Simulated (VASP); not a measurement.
# LaTe3 under strain

How does the pressure of LaTe3 answer to a change of volume? The bands are shown for each cell. All runs use PBEsol. Left out of this account: 1 further run (fields: a reference on another mesh). The start is a computed cell from the Materials Project.

Method: PBEsol; plane waves and PAW (La, Te), in VASP 6.6.1.

**1. Set-up**

Symmetry: Cmcm, No. 63, orthorhombic system. The conventional cell has a = 4.428 Å, b = 27.172 Å, c = 4.431 Å, α = 90.00°, β = 90.00°, γ = 90.00°. La has 9 Te at 3.27 to 3.45 Å nearest. Te has 4 Te at 3.13 Å and 2 La at 3.44 Å nearest. Te has 4 Te at 3.13 Å and 2 La at 3.45 Å nearest. Nearest to Te lie 5 La at 3.27 to 3.38 Å. Farther neighbours and most contacts between anions are not listed.

As a file:

```xyz
8
Lattice="4.4277 0.0000 0.0000 0.0000 0.0000 4.4314 2.2139 -13.5862 0.0000" Properties=species:S:1:pos:R:3 pbc="T T T"
La    4.4277   -4.6336    3.3236
La    2.2139   -8.9526    1.1079
Te    2.2139  -11.5896    3.3236
Te    4.4277   -1.9966    1.1079
Te    2.2139   -1.9936    3.3236
Te    4.4277  -11.5926    1.1079
Te    4.4277   -8.0157    3.3236
Te    2.2139   -5.5705    1.1079
```

**2. Bands, cell as listed**

Levels along the symmetry lines show where the bands peak and cross; KPOINTS_OPT computes them in the converged potential. PBEsol restores the gradient expansion of exchange and is tuned for the cells of solids.

INCAR

```
SYSTEM = LaTe3
PREC = Accurate
ENCUT = 400
EDIFF = 1E-06
NELM = 100
ISMEAR = -1
SIGMA = 0.05
LREAL = .FALSE.
ALGO = Normal
GGA = PS
NBANDS = 49
LASPH = .TRUE.
LORBIT = 11
LWAVE = .FALSE.
LCHARG = .FALSE.
KPAR = 8
```

POSCAR

```
LaTe3
1.0
    4.4277389200      0.0000000000      0.0000000000
    0.0000000000      0.0000000000      4.4314171000
    2.2138694600    -13.5862412900      0.0000000000
La Te
2 6
Direct
    0.8294734600      0.7500000000      0.3410530800
    0.1705265400      0.2500000000      0.6589469200
    0.0734785600      0.7500000000      0.8530428800
    0.9265214400      0.2500000000      0.1469571200
    0.4266317800      0.7500000000      0.1467364400
    0.5733682200      0.2500000000      0.8532635600
    0.7050066000      0.7500000000      0.5899868000
    0.2949934000      0.2500000000      0.4100132000
```

KPOINTS

```
Automatic mesh
0
Gamma
7 7 7
0 0 0
```

KPOINTS_OPT

```
Line mode
12
Line-mode
Reciprocal
  0.00000000   0.00000000   0.00000000 GAMMA
  0.51327625   0.00000000   0.25663812 X

  0.51327625   0.00000000   0.25663812 X
  0.50000000   0.00000000   0.00000000 S

  0.50000000   0.00000000   0.00000000 S
  0.50000000   0.50000000   0.00000000 R

  0.50000000   0.50000000   0.00000000 R
  0.51327625   0.50000000   0.25663812 A

  0.51327625   0.50000000   0.25663812 A
  0.00000000   0.50000000   0.00000000 Z

  0.00000000   0.50000000   0.00000000 Z
  0.00000000   0.00000000   0.00000000 GAMMA

  0.00000000   0.00000000   0.00000000 GAMMA
  0.00000000   0.00000000  -0.50000000 Y

  0.00000000   0.00000000  -0.50000000 Y
  0.48672375   0.00000000  -0.25663812 X1

  0.48672375   0.00000000  -0.25663812 X1
  0.48672375   0.50000000  -0.25663812 A1

  0.48672375   0.50000000  -0.25663812 A1
  0.00000000   0.50000000  -0.50000000 T

  0.00000000   0.50000000  -0.50000000 T
  0.00000000   0.00000000  -0.50000000 Y

  0.00000000   0.50000000   0.00000000 Z
  0.00000000   0.50000000  -0.50000000 T
```

PAW data sets: La and Te (PBE family, release 64).

Command:

```bash
mpirun -np 8 vasp_std
```

The program printed:

```text
[banner, memory and clock lines left out]
running    8 mpi-ranks, on    1 nodes
 distrk:  each k-point on    1 cores,    8 groups
 distr:  one band on    1 cores,    1 groups

 POSCAR found type information on POSCAR LaTe
 POSCAR found :  2 types and       8 ions
|                                                                             |
|           W    W    AA    RRRRR   N    N  II  N    N   GGGG   !!!           |
|           W    W   A  A   R    R  NN   N  II  NN   N  G    G  !!!           |
|           W    W  A    A  R    R  N N  N  II  N N  N  G       !!!           |
|           W WW W  AAAAAA  RRRRR   N  N N  II  N  N N  G  GGG   !            |
|           WW  WW  A    A  R   R   N   NN  II  N   NN  G    G                |
|           W    W  A    A  R    R  N    N  II  N    N   GGGG   !!!           |
|                                                                             |
|     For optimal performance we recommend to set                             |
|       NCORE = 2 up to number-of-cores-per-socket                            |
|     NCORE specifies how many cores store one orbital (NPAR=cpu/NCORE).      |
|     This setting can greatly improve the performance of VASP for DFT.       |
|     The default, NCORE=1 might be grossly inefficient on modern             |
|     multi-core architectures or massively parallel machines. Do your        |
|     Unfortunately you need to use the default for GW and RPA                |
|     calculations (for HF NCORE is supported but not extensively tested      |
|     yet).                                                                   |
|                                                                             |

|                                                                             |
|               ----> ADVICE to this user running VASP <----                  |
|                                                                             |
|     You enforced a specific xc type in the INCAR file but a different       |
|     [... a line on the potential file left out ...]
|     I HOPE YOU KNOW WHAT YOU ARE DOING!                                     |
|                                                                             |

 LDA part: xc-table for (Slater+PW92), standard interpolation
 POSCAR, INCAR and KPOINTS ok, starting setup
 FFT: planning ... GRIDC
 FFT: planning ... GRID_SOFT
 FFT: planning ... GRID
 WAVECAR not read
 entering main loop
       N       E                     dE             d eps       ncg     rms          rms(c)
DAV:   1     0.503446675352E+03    0.50345E+03   -0.16793E+04  6280   0.103E+03
DAV:   2     0.612932121616E+02   -0.44215E+03   -0.39514E+03  7217   0.240E+02
DAV:   3    -0.316930979761E+02   -0.92986E+02   -0.83862E+02  8036   0.118E+02
DAV:   4    -0.408535304346E+02   -0.91604E+01   -0.90344E+01 10820   0.373E+01
DAV:   5    -0.414586328422E+02   -0.60510E+00   -0.60352E+00 12112   0.867E+00    0.133E+01
DAV:   6    -0.404432504516E+02    0.10154E+01   -0.38865E+00 11357   0.998E+00    0.670E+00
DAV:   7    -0.404406216743E+02    0.26288E-02   -0.11388E+00 10184   0.353E+00    0.478E+00
DAV:   8    -0.404403030366E+02    0.31864E-03   -0.97476E-02 11056   0.133E+00    0.234E+00
DAV:   9    -0.404370998319E+02    0.32032E-02   -0.34620E-02 11280   0.911E-01    0.586E-01
DAV:  10    -0.404371410230E+02   -0.41191E-04   -0.40613E-03 11520   0.228E-01    0.336E-01
DAV:  11    -0.404372789164E+02   -0.13789E-03   -0.12188E-03 11144   0.147E-01    0.110E-01
DAV:  12    -0.404373403487E+02   -0.61432E-04   -0.21601E-04 11872   0.527E-02    0.748E-02
DAV:  13    -0.404374033694E+02   -0.63021E-04   -0.27184E-04 11304   0.552E-02    0.366E-02
DAV:  14    -0.404374113616E+02   -0.79923E-05   -0.47716E-05 12471   0.228E-02    0.291E-02
DAV:  15    -0.404374133490E+02   -0.19874E-05   -0.94423E-06 10944   0.972E-03    0.116E-02
DAV:  16    -0.404374132523E+02    0.96670E-07   -0.11097E-06  6271   0.431E-03
   1 F= -.40437413E+02 E0= -.40431238E+02  d E =-.123501E-01
 Start KPOINTS_OPT (optional k-point list driver)
k-point batch [1-64\144]
       N       E                     dE             ncg
DAV:   1     0.253643430999E+05   -0.52465E+05     6280
DAV:   2    -0.357282927251E+04   -0.28937E+05     7232
DAV:   3    -0.937967305217E+04   -0.58068E+04     8217
DAV:   4    -0.989769270452E+04   -0.51802E+03    10803
DAV:   5    -0.993217227919E+04   -0.34480E+02    12016
DAV:   6    -0.993520967612E+04   -0.30374E+01    11208
DAV:   7    -0.993534755807E+04   -0.13788E+00    11944
DAV:   8    -0.993535792857E+04   -0.10371E-01    11072
DAV:   9    -0.993535842400E+04   -0.49543E-03    11776
DAV:  10    -0.993535847210E+04   -0.48103E-04     8672
DAV:  11    -0.993535847452E+04   -0.24142E-05     6328
DAV:  12    -0.993535847495E+04   -0.43145E-06     5744
[...]
k-point batch [129-144\144]
       N       E                     dE             ncg
DAV:   1     0.534054598014E+05   -0.81195E+04     1568
DAV:   2     0.461400157299E+05   -0.72654E+04     1813
DAV:   3     0.447014863375E+05   -0.14385E+04     2110
DAV:   4     0.445691381396E+05   -0.13235E+03     2753
DAV:   5     0.445604426820E+05   -0.86955E+01     2976
DAV:   6     0.445594286478E+05   -0.10140E+01     2912
DAV:   7     0.445593861953E+05   -0.42453E-01     2960
DAV:   8     0.445593824788E+05   -0.37165E-02     2880
DAV:   9     0.445593822820E+05   -0.19687E-03     2960
DAV:  10     0.445593822618E+05   -0.20167E-04     2288
DAV:  11     0.445593822608E+05   -0.99621E-06     1824
```

Wall time 2.4 min (8 MPI ranks of Intel Xeon 6975P-C (Granite Rapids), shared host); peak memory 7 GiB; 19 min of CPU time.

The logs omit lines about the potential files and the build; timing stands in the text.

OUTCAR, selected parts (step 2):

```text
ion  position               nearest neighbor table
   1  0.829  0.750  0.341-   8 3.27   8 3.27   8 3.27   8 3.27   7 3.38   4 3.44   4 3.44   5 3.45
                             5 3.45
   2  0.171  0.250  0.659-   7 3.27   7 3.27   7 3.27   7 3.27   8 3.38   3 3.44   3 3.44   6 3.45
                             6 3.45
   3  0.073  0.750  0.853-   6 3.13   6 3.13   6 3.13   6 3.13   2 3.44   2 3.44
   4  0.927  0.250  0.147-   5 3.13   5 3.13   5 3.13   5 3.13   1 3.44   1 3.44
   5  0.427  0.750  0.147-   4 3.13   4 3.13   4 3.13   4 3.13   1 3.45   1 3.45
   6  0.573  0.250  0.853-   3 3.13   3 3.13   3 3.13   3 3.13   2 3.45   2 3.45
   7  0.705  0.750  0.590-   2 3.27   2 3.27   2 3.27   2 3.27   1 3.38
   8  0.295  0.250  0.410-   1 3.27   1 3.27   1 3.27   1 3.27   2 3.38

  LATTYP: Found a base centered orthorhombic cell.
 ALAT       =     4.4277389200
 B/A-ratio  =     6.1368755184
 C/A-ratio  =     1.0008307129

 Subroutine GETGRP returns: Found  8 space group operations
 (whereof  4 operations were pure point group operations)

The static configuration has the point symmetry C_2h.
 The point group associated with its full space group is D_2h.

 Found     64 irreducible k-points:

   k-points           NKPTS =     64   k-points in BZ     NKDIM =     64   number of bands    NBANDS=     49

   dimension x,y,z NGX =    30 NGY =   30 NGZ =   90
   dimension x,y,z NGXF=    60 NGYF=   60 NGZF=  180

   ENCUT  =  400.0 eV  29.40 Ry    5.42 a.u.   7.22  7.23 22.45*2*pi/ulx,y,z

   NELECT =      58.0000    total number of electrons

 k-points in reciprocal lattice and weights: Automatic mesh
   0.00000000  0.00000000  0.00000000       0.003
   0.14285714  0.00000000  0.00000000       0.012
   0.28571429  0.00000000  0.00000000       0.012
   0.42857143  0.00000000  0.00000000       0.012
   0.00000000  0.14285714  0.00000000       0.006
   0.14285714  0.14285714  0.00000000       0.023
   0.28571429  0.14285714  0.00000000       0.023
   0.42857143  0.14285714  0.00000000       0.023
   0.00000000  0.28571429  0.00000000       0.006
[...]
0.00000000  0.42857143  0.42857143       0.012
  -0.14285714  0.42857143  0.42857143       0.012

 average (electrostatic) potential at core
       1 -97.5687       2 -97.5687       3 -88.0479       4 -88.0479       5 -88.0455
       6 -88.0455       7 -86.8927       8 -86.8927

 E-fermi :   6.2426

 k-point     1 :       0.0000    0.0000    0.0000
  band No.  band energies     occupation
    ...
     24       5.4486      2.00000
     25       5.5261      2.00000
     26       5.9054      1.99764
     27       5.9094      1.99745
     28       5.9929      1.98651
     29       7.4809      0.00000
     30       7.8825      0.00000
     31       8.0726      0.00000
     32       8.2658      0.00000
     33       8.2786      0.00000
    ...

 k-point     2 :       0.1429    0.0000    0.0000
  band No.  band energies     occupation
    ...
     24       5.0889      2.00000
     25       5.5078      2.00000
     26       5.5596      2.00000
     27       5.7182      1.99994
     28       6.0879      1.91316
     29       7.6358      0.00000
     30       7.6620      0.00000
     31       7.6809      0.00000
     32       7.7727      0.00000
     33       7.8201      0.00000
    ...

 k-point     3 :       0.2857    0.0000    0.0000
  band No.  band energies     occupation
    ...
     24       4.6464      2.00000
     25       4.9563      2.00000
     26       5.1269      2.00000
     27       5.4238      2.00000
     28       5.9335      1.99588
     29       6.3842      0.11109
     30       6.5073      0.00998
     31       6.6868      0.00028
     32       6.8091      0.00002
     33       7.9767      0.00000
    ...

  Total       -4.1461094     -3.6425229     -4.1884721      0.0000000      0.0000000      0.0000000
  in kB      -24.9188145    -21.8921754    -25.1734218      0.0000000      0.0000000      0.0000000
  external PRESSURE =     -23.9948039 kB  Pullay stress =       0.0000000 kB

  energy-cutoff  :      400.00
  volume of cell :      266.58
      direct lattice vectors                 reciprocal lattice vectors
     4.427738920  0.000000000  0.000000000     0.225848908  0.036801937  0.000000000
     0.000000000  0.000000000  4.431417100     0.000000000  0.000000000  0.225661448
     2.213869460-13.586241290  0.000000000     0.000000000 -0.073603875  0.000000000

 POSITION                                       TOTAL-FORCE (eV/Angst)
 -----------------------------------------------------------------------------------
      4.42774     -4.63363      3.32356        -0.000000      0.044632     -0.000000
      2.21387     -8.95261      1.10785         0.000000     -0.044632      0.000000
      2.21387    -11.58965      3.32356        -0.000000      0.141772     -0.000000
      4.42774     -1.99659      1.10785         0.000000     -0.141772     -0.000000
      2.21387     -1.99360      3.32356         0.000000     -0.155044      0.000000
      4.42774    -11.59264      1.10785         0.000000      0.155044     -0.000000
      4.42774     -8.01570      3.32356        -0.000000     -0.001717      0.000000
      2.21387     -5.57054      1.10785         0.000000      0.001717      0.000000
 -----------------------------------------------------------------------------------
    total drift:                               -0.000000     -0.000000      0.000000

  FREE ENERGIE OF THE ION-ELECTRON SYSTEM (eV)
  ---------------------------------------------------
  free  energy   TOTEN  =       -40.4374132523 eV

  energy  without entropy=      -40.4250631554  energy(sigma->0) =      -40.43123820

 total charge
# of ion       s       p       d       f       tot
--------------------------------------------------
    1        2.023   5.630   0.653   0.151   8.456
    2        2.023   5.630   0.653   0.151   8.456
    3        1.420   1.843   0.036   0.000   3.300
    4        1.420   1.843   0.036   0.000   3.300
    5        1.420   1.843   0.036   0.000   3.299
    6        1.420   1.843   0.036   0.000   3.299
    7        1.351   2.088   0.015   0.000   3.453
    8        1.351   2.088   0.015   0.000   3.453
--------------------------------------------------
tot         12.427  22.808   1.480   0.302  37.017

[... 3 further parts left out ...]
```

Spin-orbit coupling is off here; with elements this heavy it splits and shifts levels by tenths of an eV or more. The cell is typed on its shortest vectors, so the axes of tensors and the coordinates of k-points follow the printed cell and not the standard setting. The PAW data sets were made with PBE, which is usual practice but a small mismatch for other functionals. At this level the cell is under a tension of 2.4 GPa, so at these settings it is away from equilibrium.

Numbers from this step:

- SCF cycles: 16
- electrons: 58
- bands: 49
- irreducible k-points: 64
- symmetry operations: 8
- free energy (TOTEN): -40.44 eV
- energy at zero smearing: -40.43 eV
- Fermi energy: 6.243 eV
- pressure: -2.399 GPa
- metallic: yes

Electronic bands along the path, in eV, zero at the Fermi level; # counts the bands kept:

| point | #13 | #14 | #15 | #16 | #17 | #18 | #19 | #20 |
| --- | --- | --- | --- | --- | --- | --- | --- | --- |
| Γ | -0.72 | -0.34 | -0.33 | -0.25 | 1.24 | 1.64 | 1.83 | 2.02 |
| 0.55 of the way | -1.26 | -0.98 | -0.91 | -0.26 | 0.20 | 0.32 | 0.54 | 0.56 |
| X | -1.52 | -1.38 | -1.38 | -1.26 | -1.19 | -1.08 | -0.65 | -0.55 |
| 0.55 of the way | -1.51 | -1.39 | -1.39 | -1.27 | -1.21 | -1.07 | -0.63 | -0.59 |
| S | -1.49 | -1.42 | -1.39 | -1.28 | -1.22 | -1.06 | -0.63 | -0.60 |
| 0.45 of the way | -1.47 | -1.23 | -1.08 | -0.99 | 1.17 | 1.23 | 1.62 | 1.69 |
| R | -1.65 | -1.65 | -1.15 | -1.15 | 2.17 | 2.17 | 2.26 | 2.26 |
| 0.45 of the way | -1.65 | -1.65 | -1.15 | -1.15 | 2.17 | 2.17 | 2.26 | 2.26 |
| A | -1.64 | -1.64 | -1.15 | -1.15 | 2.17 | 2.17 | 2.26 | 2.26 |
| 0.45 of the way | -1.36 | -1.36 | -1.12 | -1.12 | 1.73 | 1.73 | 2.11 | 2.11 |
| Z | -1.34 | -1.34 | -1.33 | -1.33 | -1.15 | -1.15 | -0.71 | -0.71 |
| 0.55 of the way | -1.04 | -1.03 | -0.56 | -0.18 | 0.69 | 0.80 | 0.89 | 1.02 |
| Γ | -0.72 | -0.34 | -0.33 | -0.25 | 1.24 | 1.64 | 1.83 | 2.02 |
| 0.55 of the way | -0.72 | -0.47 | -0.34 | -0.33 | 1.24 | 1.62 | 1.84 | 2.04 |
| Y | -0.72 | -0.66 | -0.34 | -0.33 | 1.24 | 1.64 | 1.83 | 2.05 |
| 0.45 of the way | -1.07 | -1.02 | -0.52 | -0.36 | 0.74 | 0.87 | 0.95 | 1.04 |
| X1 | -1.52 | -1.38 | -1.38 | -1.26 | -1.19 | -1.08 | -0.65 | -0.55 |
| 0.45 of the way | -1.48 | -1.22 | -1.05 | -1.01 | 1.15 | 1.21 | 1.65 | 1.70 |
| A1 | -1.64 | -1.64 | -1.15 | -1.15 | 2.17 | 2.17 | 2.26 | 2.26 |
| 0.55 of the way | -1.36 | -1.36 | -1.01 | -1.01 | 1.14 | 1.14 | 1.59 | 1.59 |
| T | -1.54 | -1.54 | -1.31 | -1.31 | -1.11 | -1.11 | -0.54 | -0.54 |
| 0.55 of the way | -1.04 | -0.89 | -0.75 | -0.31 | 0.69 | 0.81 | 0.90 | 1.01 |
| Y | -0.72 | -0.66 | -0.34 | -0.33 | 1.24 | 1.64 | 1.83 | 2.05 |
| jump to Z | -1.34 | -1.34 | -1.33 | -1.33 | -1.15 | -1.15 | -0.71 | -0.71 |
| 0.45 of the way | -1.47 | -1.47 | -1.32 | -1.32 | -1.12 | -1.12 | -0.62 | -0.62 |
| T | -1.54 | -1.54 | -1.31 | -1.31 | -1.11 | -1.11 | -0.54 | -0.54 |

Of the projections kept (La, Te), the largest for each band there; the rest of the weight can lie on other orbitals:

| point | #13 | #14 | #15 | #16 | #17 | #18 | #19 | #20 |
| --- | --- | --- | --- | --- | --- | --- | --- | --- |
| Γ | Te 0.65 | Te 0.78 | Te 0.78 | Te 0.89 | La 0.64 | La 0.73 | La 0.79 | La 0.51 |
| X | Te 0.84 | Te 0.89 | Te 0.96 | Te 0.92 | Te 0.96 | Te 0.92 | Te 0.83 | Te 0.89 |
| S | Te 0.87 | Te 0.95 | Te 0.89 | Te 0.92 | Te 0.97 | Te 0.93 | Te 0.85 | Te 0.87 |
| R | Te 0.84 | Te 0.84 | Te 0.78 | Te 0.78 | La 0.98 | La 0.98 | La 0.97 | La 0.97 |
| A | Te 0.83 | Te 0.83 | Te 0.78 | Te 0.78 | La 0.98 | La 0.98 | La 0.98 | La 0.98 |
| Z | Te 0.95 | Te 0.95 | Te 0.91 | Te 0.91 | Te 0.92 | Te 0.92 | Te 0.87 | Te 0.87 |

Force by atom:

| atom | x (eV/Å) | y (eV/Å) | z (eV/Å) | size |
| --- | --- | --- | --- | --- |
| La1 | 0.000 | 0.045 | 0.000 | 0.045 |
| La2 | 0.000 | -0.045 | 0.000 | 0.045 |
| Te3 | 0.000 | 0.142 | 0.000 | 0.142 |
| Te4 | 0.000 | -0.142 | 0.000 | 0.142 |
| Te5 | 0.000 | -0.155 | 0.000 | 0.155 |
| Te6 | 0.000 | 0.155 | 0.000 | 0.155 |
| Te7 | 0.000 | -0.002 | 0.000 | 0.002 |
| Te8 | 0.000 | 0.002 | 0.000 | 0.002 |

There is no gap at this level.

(Part 1 of 5 ends here.)

[Lines on the potential files, build, host, timing and source positions are cut from VASP's logs without a mark.]

[Logs are printed without paths, hosts, clocks, repeated set-up lines and the standing remarks that a program may print on its own settings, such as how far it seeks lower states.]

[Hosts, paths, dates, database ids (printed as entryN), source tags and the programs' standing remarks are cut or masked in the printed files.]

[A measured line is paired with the nearest computed mode of its activity, which favours agreement.]

[In band tables of VASP the shares of atoms and orbitals are scaled to a sum of 1 inside the atoms' spheres.]
